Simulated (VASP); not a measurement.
A 71-atom supercell of GaN (wurtzite) holds Mg on the Ga site with a neighbouring N vacancy in charge state +1. It is relaxed twice, with the total moment held at 1 and at 3 μB. Calculation: PBE GGA, VASP's PBE PAW potentials (set 64) (plane waves; VASP). Numerical set-up: PREC = Normal, LREAL = Auto, ISYM = 0, NELECT = 281.0, EDIFF = 1E-5, 400 eV cut-off, 1×1×1 Γ-centred mesh, Gaussian smearing of 0.050 eV, potentials Ga N Mg.

The cell is charged, with a uniform compensating background. The supercell is sampled at Γ alone, which is coarse: total energies, pressure and levels can be off, energies of defects by several tenths of an eV.

Problem. Which spin state lies lower, and by how much?

Solution. The state with 1 μB lies lower, by 1.99 eV.

The cell is a supercell with a defect, built from GaN (wurtzite).
